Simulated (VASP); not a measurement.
Energy against volume of TlCl (CsCl type). Level of theory: PW91 GGA, VASP's PBE PAW potentials (set 64) (plane waves; VASP). Numerical set-up: 520 eV cut-off, 7×7×7 Γ-centred mesh, Gaussian smearing of 0.050 eV, potentials Tl_d Cl.

```json
[
 {"V (Å³/atom)": "27.441", "E (eV/atom)": "-3.02519"},
 {"V (Å³/atom)": "28.317", "E (eV/atom)": "-3.03262"},
 {"V (Å³/atom)": "29.193", "E (eV/atom)": "-3.03538"},
 {"V (Å³/atom)": "30.068", "E (eV/atom)": "-3.03419"}
]
```

Q: Fit these four points and predict the energy of the run at 30.944 Å³/atom.

A: A cubic in V^(−2/3), the third-order Birch-Murnaghan form, passes through the four points with V0 = 29.34 Å³/atom and B0 = 23 GPa, and gives -3.0296 eV/atom there. The run gave -3.0298 eV/atom, -0.1 meV/atom from the fit; all five points give B0 = 23 GPa.

The compound is TlCl in the CsCl type structure. It was relaxed first.
